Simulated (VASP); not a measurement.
Data:

```
SnSe2
1.0
    1.73919    -3.01237    -0.00002
    1.73919     3.01237     0.00002
    0.00000     0.00003     5.05969
Sn Se
1 2
Direct
  0.00000   0.00000   0.00000
  0.33333   0.66667   0.31048
  0.66667   0.33333   0.68952
```

Level of theory: PBE GGA, VASP's PBE PAW potentials (set 64) (plane waves; VASP). Run with 500 eV cut-off, 10×10×6 Γ-centred mesh, first-order Methfessel-Paxton smearing of 0.10 eV, potentials Sn_d Se.

The relaxation has no dispersion term. That makes the spacing of such layers unreliable at ambient pressure, but matters much less under strong compression.

**Question.** The ions, cell shape and volume at an external pressure of 45.0 GPa are relaxed. Give the cell that the relaxation ends in.

**Answer.** 
```
SnSe2
1.0
    1.71857    -2.97668    -0.00006
    1.71857     2.97668     0.00006
    0.00000     0.00009     5.14393
Sn Se
1 2
Direct
  0.00000   0.00000   0.00000
  0.33333   0.66667   0.31553
  0.66667   0.33333   0.68447
```
Space group P-3m1 (164), at a tolerance of 0.03 Å.

**Question.** How do energy and volume change from the first to the last step?

**Answer.** The energy (σ→0) changes by +28.8 meV/atom and the volume by -0.7 %, in 7 ionic steps.

The compound is SnSe2 in the 1T layered structure. This run relaxes it under an external pressure of 45 GPa. Symmetry was kept, so distortions that lower it aren't found.
